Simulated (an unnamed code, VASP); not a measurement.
**MoSeS: VASP beside the unnamed code**

One calculation is typed for both programs; each brings its own data sets. How far apart do they land? The cell is taken from a series of runs on this material, whose earlier steps may have relaxed, scaled, displaced or heated it; both programs get it as it stands.

Main program and level: unnamed code; plane waves, with VASP 6.6.1 beside it; PBEsol.

### Step 1. Set-up

The cell holds 3 atoms: 1 Mo, 1 S and 1 Se. Cell: a = 3.331 Å, b = 3.236 Å, c = 30.400 Å, α = 90.0°, β = 90.0°, γ = 121.0°. Vacuum lies along c.

### Step 2. VASP: zone-centre phonons, PBEsol

Second derivatives magnify differences that forces hide, and they need a tight electronic threshold.

Lines of VASP's logs that name or quote its potential files are left out.

INCAR

```
SYSTEM = MoSeS
PREC = Accurate
ENCUT = 500
EDIFF = 1E-08
NELM = 120
ISMEAR = 0
SIGMA = 0.01
LREAL = .FALSE.
ALGO = Normal
GGA = PS
NBANDS = 19
LASPH = .TRUE.
LORBIT = 11
LWAVE = .FALSE.
LCHARG = .FALSE.
ISIF = 2
IBRION = 8
GGA_COMPAT = .FALSE.
EFERMI = MIDGAP
NELMDL = -8
KPAR = 2
```

POSCAR

```
MoSeS
1.0
    3.3312325157      0.0000000000      0.0000000000
   -1.6656162578      2.7739730620      0.0000000000
    0.0000000000      0.0000000000     30.4000000000
Mo S Se
1 1 1
Direct
    0.3316066283      0.6632132566      0.3297328907
    0.6676021276      0.3352042552      0.3791550298
    0.6674579108      0.3349158216      0.2746647110
```

KPOINTS

```
Automatic mesh
0
Gamma
12 12 1
0 0 0
```

PAW data sets: Mo_sv, S and Se (PBE family, release 64).

Started as:

```console
> mpirun -np 2 vasp_std
```

Numbers of over 12 decimals in the logs are rounded to 6 here.

Log:

```text
[banner, memory and clock lines left out]
running    2 mpi-ranks, on    1 nodes
 distrk:  each k-point on    1 cores,    2 groups
 distr:  one band on    1 cores,    1 groups

 POSCAR found type information on POSCAR MoS Se
 POSCAR found :  3 types and       3 ions
|                                                                             |
|               ----> ADVICE to this user running VASP <----                  |
|                                                                             |
|     You enforced a specific xc type in the INCAR file but a different       |
|     [... a line on the potential file left out ...]
|     I HOPE YOU KNOW WHAT YOU ARE DOING!                                     |
|                                                                             |

 LDA part: xc-table for (Slater+PW92), standard interpolation
 POSCAR, INCAR and KPOINTS ok, starting setup
 FFT: planning ... GRIDC
 FFT: planning ... GRID_SOFT
 FFT: planning ... GRID
 WAVECAR not read
 entering main loop
       N       E                     dE             d eps       ncg     rms          rms(c)
DAV:   1     0.145627558126E+03    0.14563E+03   -0.12443E+04  2314   0.985E+02
DAV:   2    -0.105961894743E+02   -0.15622E+03   -0.15266E+03  2339   0.206E+02
DAV:   3    -0.236169205036E+02   -0.13021E+02   -0.12967E+02  2238   0.555E+01
DAV:   4    -0.237772940500E+02   -0.16037E+00   -0.15989E+00  2100   0.689E+00
DAV:   5    -0.237804769049E+02   -0.31829E-02   -0.31821E-02  2194   0.958E-01
DAV:   6    -0.237805885800E+02   -0.11168E-03   -0.11167E-03  2159   0.164E-01
DAV:   7    -0.237805939419E+02   -0.53619E-05   -0.53618E-05  2239   0.323E-02
DAV:   8    -0.237805941907E+02   -0.24880E-06   -0.24869E-06  2175   0.653E-03    0.214E+01
DAV:   9    -0.228302295129E+02    0.95036E+00   -0.10042E+01  1733   0.194E+01    0.703E+00
DAV:  10    -0.226581553691E+02    0.17207E+00   -0.55247E+00  1794   0.132E+01    0.550E+00
DAV:  11    -0.224372075954E+02    0.22095E+00   -0.12006E+00  1778   0.647E+00    0.126E+00
DAV:  12    -0.224352398371E+02    0.19678E-02   -0.42961E-02  2007   0.128E+00    0.732E-01
DAV:  13    -0.224323280485E+02    0.29118E-02   -0.15208E-02  1832   0.810E-01    0.125E-01
DAV:  14    -0.224320135033E+02    0.31455E-03   -0.78072E-04  1998   0.172E-01    0.541E-02
[...]
DAV:  24    -0.224325931451E+02   -0.62911E-05   -0.16877E-07  1661   0.106E-03    0.614E-04
DAV:  25    -0.224325952593E+02   -0.21143E-05   -0.30524E-08  1862   0.446E-04    0.268E-04
DAV:  26    -0.224325970243E+02   -0.17649E-05   -0.33912E-08  1588   0.494E-04    0.148E-04
DAV:  27    -0.224325975383E+02   -0.51406E-06   -0.34831E-09  1759   0.180E-04    0.138E-04
DAV:  28    -0.224325976634E+02   -0.12505E-06    0.60434E-10  1291   0.728E-05    0.690E-05
DAV:  29    -0.224325977456E+02   -0.82246E-07    0.48799E-10  1314   0.760E-05    0.282E-05
DAV:  30    -0.224325977601E+02   -0.14466E-07    0.83736E-10  1171   0.296E-05    0.146E-05
DAV:  31    -0.224325977665E+02   -0.63542E-08    0.83280E-10  1024   0.206E-05
   1 F= -.22432598E+02 E0= -.22432598E+02  d E =0.000000E+00
 Linear response reoptimize wavefunctions to high precision
DAV:   1    -0.224325977669E+02   -0.47612E-09    0.86515E-10  1183   0.915E-06
DAV:   2    -0.224325977669E+02    0.18190E-10    0.87819E-10  1120   0.351E-06
 Linear response DOF=           9
 Linear response progress:
  Degree of freedom:   1/  9
       N       E                     dE             d eps       ncg     rms          rms(c)
RMM:   1    -0.778585996024E+00   -0.77859E+00    0.37114E+00  3029   0.206E+01
RMM:   2    -0.573162484431E+00    0.20542E+00   -0.28951E-01  4231   0.369E+00    0.174E-01
RMM:   3    -0.572527565147E+00    0.63492E-03   -0.77432E-03  5650   0.555E-01    0.948E-02
RMM:   4    -0.571577050328E+00    0.95051E-03   -0.81866E-04  6441   0.172E-01    0.335E-02
RMM:   5    -0.571411916067E+00    0.16513E-03   -0.92534E-05  6656   0.527E-02    0.619E-03
RMM:   6    -0.571485863761E+00   -0.73948E-04   -0.69412E-06  5970   0.182E-02    0.210E-03
[...]
RMM:  16    -0.746588773370E+00    0.24411E-07    0.82167E-08  3407   0.285E-05    0.370E-06
RMM:  17    -0.746588791059E+00   -0.17688E-07   -0.18813E-08  3118   0.316E-05    0.179E-06
RMM:  18    -0.746588793154E+00   -0.20954E-08   -0.47774E-08  3054   0.154E-05    0.124E-06
 first order change of Fermi-energy   0.11221E+01
 force on displaced ion       1 direction 3 :  -0.000  -0.104 -28.112
 Linear response progress:
  Degree of freedom:   4/  9
       N       E                     dE             d eps       ncg     rms          rms(c)
RMM:   1    -0.109364583001E+00   -0.10936E+00   -0.12887E-01  6966   0.177E+00
RMM:   2    -0.936430669205E-01    0.15722E-01   -0.12637E-02  4698   0.565E-01    0.128E-01
RMM:   3    -0.939994410940E-01   -0.35637E-03   -0.47046E-04  4782   0.127E-01    0.722E-02
RMM:   4    -0.942341285154E-01   -0.23469E-03   -0.68763E-05  4915   0.497E-02    0.145E-02
RMM:   5    -0.942162789696E-01    0.17850E-04   -0.33169E-06  5213   0.109E-02    0.596E-03
RMM:   6    -0.941988577792E-01    0.17421E-04   -0.38426E-07  5016   0.370E-03    0.213E-03
RMM:   7    -0.942081034546E-01   -0.92457E-05   -0.14026E-07  4804   0.144E-03    0.563E-04
RMM:   8    -0.942078297604E-01    0.27369E-06   -0.96204E-09  5125   0.412E-04    0.227E-04
[...]
first order change of Fermi-energy   0.49803E-03
 force on displaced ion       2 direction 2 :  -0.000  -9.591  -0.601
 Linear response progress:
  Degree of freedom:   6/  9
       N       E                     dE             d eps       ncg     rms          rms(c)
RMM:   1    -0.168392290014E+00   -0.16839E+00   -0.10613E-01  4094   0.183E+00
RMM:   2    -0.152255273812E+00    0.16137E-01   -0.14567E-02  2758   0.589E-01    0.327E-01
RMM:   3    -0.152357314319E+00   -0.10204E-03   -0.11048E-03  2622   0.178E-01    0.240E-01
RMM:   4    -0.152542169223E+00   -0.18485E-03   -0.44122E-04  2509   0.120E-01    0.616E-02
RMM:   5    -0.152465358325E+00    0.76811E-04   -0.20138E-04  2484   0.864E-02    0.272E-02
RMM:   6    -0.152484997409E+00   -0.19639E-04   -0.12138E-05  2728   0.212E-02    0.692E-03
RMM:   7    -0.152490791463E+00   -0.57941E-05   -0.11025E-06  2961   0.584E-03    0.284E-03
RMM:   8    -0.152494229762E+00   -0.34383E-05   -0.13082E-07  2886   0.146E-03    0.111E-03
RMM:   9    -0.152496470599E+00   -0.22408E-05   -0.15754E-08  2676   0.103E-03    0.555E-04
RMM:  10    -0.152498645451E+00   -0.21749E-05   -0.11931E-08  2890   0.416E-04    0.172E-04
RMM:  11    -0.152500644639E+00   -0.19992E-05   -0.27397E-08  2777   0.380E-04    0.130E-04
RMM:  12    -0.152502629060E+00   -0.19844E-05   -0.25359E-08  2845   0.309E-04    0.814E-05
RMM:  13    -0.152503340441E+00   -0.71138E-06   -0.45456E-08  2940   0.159E-04    0.224E-05
RMM:  14    -0.152503472481E+00   -0.13204E-06    0.18499E-09  2970   0.840E-05    0.193E-05
RMM:  15    -0.152503469390E+00    0.30913E-08   -0.21446E-08  3080   0.791E-05    0.111E-05
 first order change of Fermi-energy  -0.32756E+00
 force on displaced ion       2 direction 3 :  -0.000  -0.604 -16.324
 Linear response progress:
  Degree of freedom:   7/  9
       N       E                     dE             d eps       ncg     rms          rms(c)
RMM:   1    -0.763434849467E-01   -0.76343E-01   -0.20506E-02  6913   0.127E+00
RMM:   2    -0.696627780434E-01    0.66807E-02   -0.68051E-03  4703   0.378E-01    0.882E-02
RMM:   3    -0.698028349318E-01   -0.14006E-03   -0.48924E-04  4928   0.792E-02    0.526E-02
RMM:   4    -0.699473541017E-01   -0.14452E-03   -0.64198E-05  4880   0.433E-02    0.679E-03
RMM:   5    -0.699235277823E-01    0.23826E-04   -0.64420E-06  5178   0.103E-02    0.212E-03
RMM:   6    -0.699203844864E-01    0.31433E-05   -0.20402E-07  5380   0.281E-03    0.704E-04
RMM:   7    -0.699221586640E-01   -0.17742E-05   -0.20654E-09  4981   0.706E-04    0.220E-04
RMM:   8    -0.699225376936E-01   -0.37903E-06   -0.93548E-09  4967   0.288E-04    0.626E-05
RMM:   9    -0.699226084588E-01   -0.70765E-07   -0.14101E-09  5481   0.972E-05    0.330E-05
RMM:  10    -0.699226334442E-01   -0.24985E-07   -0.16658E-09  5075   0.407E-05    0.571E-06
RMM:  11    -0.699226594481E-01   -0.26004E-07    0.10573E-09  5511   0.134E-05    0.258E-06
RMM:  12    -0.699226660136E-01   -0.65655E-08    0.34240E-10  4872   0.656E-06    0.555E-07
 first order change of Fermi-energy  -0.39193E-03
 force on displaced ion       3 direction 1 :  -8.286  -0.001   0.001
 Linear response progress:
  Degree of freedom:   8/  9
       N       E                     dE             d eps       ncg     rms          rms(c)
RMM:   1    -0.745884191488E-01   -0.74588E-01   -0.18987E-02  3971   0.127E+00
RMM:   2    -0.683766229686E-01    0.62118E-02   -0.68809E-03  2706   0.374E-01    0.879E-02
RMM:   3    -0.685131469235E-01   -0.13652E-03   -0.58342E-04  2855   0.791E-02    0.529E-02
RMM:   4    -0.686549507016E-01   -0.14180E-03   -0.67456E-05  2836   0.429E-02    0.944E-03
RMM:   5    -0.686434207544E-01    0.11530E-04   -0.69232E-06  2738   0.122E-02    0.483E-03
RMM:   6    -0.686295824553E-01    0.13838E-04   -0.11890E-06  2894   0.585E-03    0.112E-03
RMM:   7    -0.686289660010E-01    0.61645E-06   -0.13160E-07  3138   0.141E-03    0.473E-04
RMM:   8    -0.686304743891E-01   -0.15084E-05    0.71558E-09  2989   0.411E-04    0.144E-04
RMM:   9    -0.686307425179E-01   -0.26813E-06   -0.24003E-08  3023   0.132E-04    0.349E-05
RMM:  10    -0.686307051869E-01    0.37331E-07    0.73900E-09  3092   0.459E-05    0.105E-05
RMM:  11    -0.686306941283E-01    0.11059E-07   -0.68525E-09  3022   0.174E-05    0.374E-06
RMM:  12    -0.686306966899E-01   -0.25616E-08   -0.56638E-09  2881   0.851E-06    0.146E-06
 first order change of Fermi-energy   0.42889E-01
 force on displaced ion       3 direction 2 :  -0.000  -8.638   0.510
 Linear response progress:
  Degree of freedom:   9/  9
       N       E                     dE             d eps       ncg     rms          rms(c)
RMM:   1    -0.138507362498E+00   -0.13851E+00   -0.66627E-03  4140   0.137E+00
RMM:   2    -0.129568586779E+00    0.89388E-02   -0.76043E-03  2731   0.393E-01    0.243E-01
RMM:   3    -0.129492872810E+00    0.75714E-04   -0.96381E-04  2671   0.133E-01    0.199E-01
RMM:   4    -0.129562927556E+00   -0.70055E-04   -0.30511E-04  2569   0.996E-02    0.509E-02
RMM:   5    -0.129539841908E+00    0.23086E-04   -0.10091E-04  2514   0.635E-02    0.122E-02
RMM:   6    -0.129542477260E+00   -0.26354E-05   -0.64457E-06  2846   0.150E-02    0.570E-03
RMM:   7    -0.129544645386E+00   -0.21681E-05   -0.11054E-06  2795   0.598E-03    0.212E-03
RMM:   8    -0.129547244782E+00   -0.25994E-05   -0.10756E-07  2694   0.228E-03    0.647E-04
RMM:   9    -0.129552065823E+00   -0.48210E-05   -0.55183E-08  2953   0.968E-04    0.273E-04
RMM:  10    -0.129554368814E+00   -0.23030E-05   -0.16124E-08  2741   0.422E-04    0.190E-04
RMM:  11    -0.129559318807E+00   -0.49500E-05   -0.12988E-07  2932   0.731E-04    0.161E-04
RMM:  12    -0.129559746005E+00   -0.42720E-06   -0.13511E-07  2957   0.314E-04    0.564E-05
RMM:  13    -0.129560218049E+00   -0.47204E-06   -0.26132E-08  2979   0.183E-04    0.517E-05
RMM:  14    -0.129560316779E+00   -0.98731E-07   -0.20153E-07  3073   0.155E-04    0.150E-05
RMM:  15    -0.129560337030E+00   -0.20251E-07   -0.61728E-08  3153   0.695E-05    0.920E-06
RMM:  16    -0.129560359561E+00   -0.22531E-07   -0.78165E-08  3052   0.557E-05    0.674E-06
RMM:  17    -0.129560387796E+00   -0.28235E-07   -0.55305E-08  2973   0.253E-05    0.360E-06
RMM:  18    -0.129560397832E+00   -0.10036E-07   -0.18469E-08  2975   0.213E-05    0.195E-06
RMM:  19    -0.129560401222E+00   -0.33898E-08   -0.10942E-08  2777   0.117E-05    0.148E-06
 first order change of Fermi-energy  -0.79554E+00
 force on displaced ion       3 direction 3 :   0.000   0.510 -15.597
 Linear response finished
```

Parts of OUTCAR (step 2):

```text
ion  position               nearest neighbor table
   1  0.332  0.663  0.330-   2 2.39   2 2.42   2 2.42   3 2.50   3 2.53   3 2.53
   2  0.668  0.335  0.379-   1 2.39   1 2.42   1 2.42
   3  0.667  0.335  0.275-   1 2.50   1 2.53   1 2.53

  LATTYP: Found a base centered orthorhombic cell.
 ALAT       =     3.3312325157
 B/A-ratio  =     1.6654334688
 C/A-ratio  =     9.1257514619

 Subroutine GETGRP returns: Found  2 space group operations
 (whereof  2 operations were pure point group operations)

The static configuration has the point symmetry C_1h.

 Found     43 irreducible k-points:

   k-points           NKPTS =     43   k-points in BZ     NKDIM =     43   number of bands    NBANDS=     19

   dimension x,y,z NGX =    24 NGY =   24 NGZ =  224
   dimension x,y,z NGXF=    48 NGYF=   48 NGZF=  448

   ENCUT  =  500.0 eV  36.75 Ry    6.06 a.u.   6.07  5.90 55.43*2*pi/ulx,y,z

   NELECT =      26.0000    total number of electrons

 k-points in reciprocal lattice and weights: Automatic mesh
   0.00000000  0.00000000  0.00000000       0.007
   0.08333333  0.00000000  0.00000000       0.028
   0.16666667  0.00000000  0.00000000       0.028
   0.25000000  0.00000000  0.00000000       0.028
   0.33333333  0.00000000  0.00000000       0.028
   0.41666667  0.00000000  0.00000000       0.028
   0.50000000  0.00000000  0.00000000       0.014
   0.00000000  0.08333333  0.00000000       0.014
   0.08333333  0.08333333  0.00000000       0.028
[...]
0.16666667  0.41666667  0.00000000       0.014
   0.00000000  0.50000000  0.00000000       0.007

 average (electrostatic) potential at core
       1 -84.5810       2 -94.4698       3 -61.1569

  Total       -2.4962229     -0.6355217      0.0681536     -0.0000000     -0.0040838     -0.0000000
  in kB      -14.2368258     -3.6246008      0.3887036     -0.0000000     -0.0232916     -0.0000000
  external PRESSURE =      -5.8242410 kB  Pullay stress =       0.0000000 kB

  energy-cutoff  :      500.00
  volume of cell :      280.92
      direct lattice vectors                 reciprocal lattice vectors
     3.331232516  0.000000000  0.000000000     0.300189193  0.180246884  0.000000000
    -1.665616258  2.773973062  0.000000000     0.000000000  0.360493767  0.000000000
     0.000000000  0.000000000 30.400000000     0.000000000  0.000000000  0.032894737

 POSITION                                       TOTAL-FORCE (eV/Angst)
 -----------------------------------------------------------------------------------
      0.00000      1.83974     10.02388        -0.000000     -0.001380      0.042409
      1.66562      0.92985     11.52631        -0.000000     -0.000591      0.004144
      1.66562      0.92905      8.34981         0.000000      0.001970     -0.046554
 -----------------------------------------------------------------------------------
    total drift:                                0.000000     -0.000058     -0.000169

 Eigenvectors and eigenvalues of the dynamical matrix
 ----------------------------------------------------

   1 f  =   13.000104 THz    81.682063 2PiTHz  433.636797 cm-1    53.764086 meV
             X         Y         Z           dx          dy          dz
      0.000000  1.839736 10.023880    -0.000000   -0.044027   -0.574913
      1.665616  0.929848 11.526313     0.000000    0.076685    0.804394
      1.665616  0.929047  8.349807     0.000000   -0.000305    0.120858

   2 f  =   10.483418 THz    65.869258 2PiTHz  349.689185 cm-1    43.355914 meV
             X         Y         Z           dx          dy          dz
      0.000000  1.839736 10.023880     0.000000    0.622955   -0.074502
      1.665616  0.929848 11.526313    -0.000000   -0.746252    0.043748
      1.665616  0.929047  8.349807    -0.000000   -0.211235    0.054328

   3 f  =   10.231669 THz    64.287475 2PiTHz  341.291756 cm-1    42.314766 meV
             X         Y         Z           dx          dy          dz
      0.000000  1.839736 10.023880    -0.623509    0.000000   -0.000000
      1.665616  0.929848 11.526313     0.754135   -0.000000    0.000000
      1.665616  0.929047  8.349807     0.206195   -0.000000    0.000000

   4 f  =    8.705873 THz    54.700612 2PiTHz  290.396660 cm-1    36.004581 meV
             X         Y         Z           dx          dy          dz
      0.000000  1.839736 10.023880     0.000000   -0.016619   -0.446267
      1.665616  0.929848 11.526313    -0.000000    0.068296   -0.442695
      1.665616  0.929047  8.349807    -0.000000   -0.025475    0.774130

   5 f  =    6.164671 THz    38.733769 2PiTHz  205.631285 cm-1    25.495018 meV
             X         Y         Z           dx          dy          dz
      0.000000  1.839736 10.023880    -0.000000   -0.382269   -0.035982
      1.665616  0.929848 11.526313    -0.000000   -0.526961   -0.002297
      1.665616  0.929047  8.349807     0.000000    0.757093    0.041142

   6 f  =    6.069182 THz    38.133794 2PiTHz  202.446112 cm-1    25.100108 meV
             X         Y         Z           dx          dy          dz
      0.000000  1.839736 10.023880     0.384974   -0.000000   -0.000000
      1.665616  0.929848 11.526313     0.525700   -0.000000   -0.000000
      1.665616  0.929047  8.349807    -0.758574    0.000000    0.000000

   7 f/i=    0.001349 THz     0.008479 2PiTHz    0.045013 cm-1     0.005581 meV
             X         Y         Z           dx          dy          dz
      0.000000  1.839736 10.023880     0.000000    0.581815    0.353527
      1.665616  0.929848 11.526313     0.000000    0.336327    0.204439
      1.665616  0.929047  8.349807     0.000000    0.527847    0.320900

   8 f/i=    0.002407 THz     0.015126 2PiTHz    0.080303 cm-1     0.009956 meV
             X         Y         Z           dx          dy          dz
      0.000000  1.839736 10.023880    -0.000000   -0.353658    0.581803
      1.665616  0.929848 11.526313    -0.000000   -0.204353    0.336537
      1.665616  0.929047  8.349807    -0.000000   -0.320810    0.527726

   9 f/i=    0.004376 THz     0.027495 2PiTHz    0.145969 cm-1     0.018098 meV
             X         Y         Z           dx          dy          dz
      0.000000  1.839736 10.023880     0.680464   -0.000000    0.000000
      1.665616  0.929848 11.526313     0.393598   -0.000000    0.000000
      1.665616  0.929047  8.349807     0.618101   -0.000000    0.000000

 ELASTIC MODULI CONTR FROM IONIC RELAXATION (kBar)
 Direction    XX          YY          ZZ          XY          YZ          ZX
 --------------------------------------------------------------------------------
 XX         -80.0839    -46.8973   -185.1415     -0.0000      0.6539      0.0000
 YY         -46.8973    -74.2816   -171.6127     -0.0000     -1.5221     -0.0000
 ZZ        -185.1415   -171.6127   -513.4664     -0.0000      0.3873      0.0000
 XY          -0.0000     -0.0000     -0.0000     -6.7812     -0.0000      2.3848
 YZ           0.6539     -1.5221      0.3873     -0.0000   -264.2349     -0.0000
 ZX           0.0000     -0.0000      0.0000      2.3848     -0.0000   -221.3013
 --------------------------------------------------------------------------------
```

[end of part 1 of 2]

[Lines on the potential files, build, host, timing and source positions are cut from VASP's logs without a mark.]

[Logs are printed without paths, hosts, clocks, repeated set-up lines and the standing remarks that a program may print on its own settings, such as how far it seeks lower states.]

[Hosts, paths, dates, database ids (printed as entryN), source tags and the programs' standing remarks are cut or masked in the printed files.]

[VASP runs that did not converge can be left out without a line of their own.]
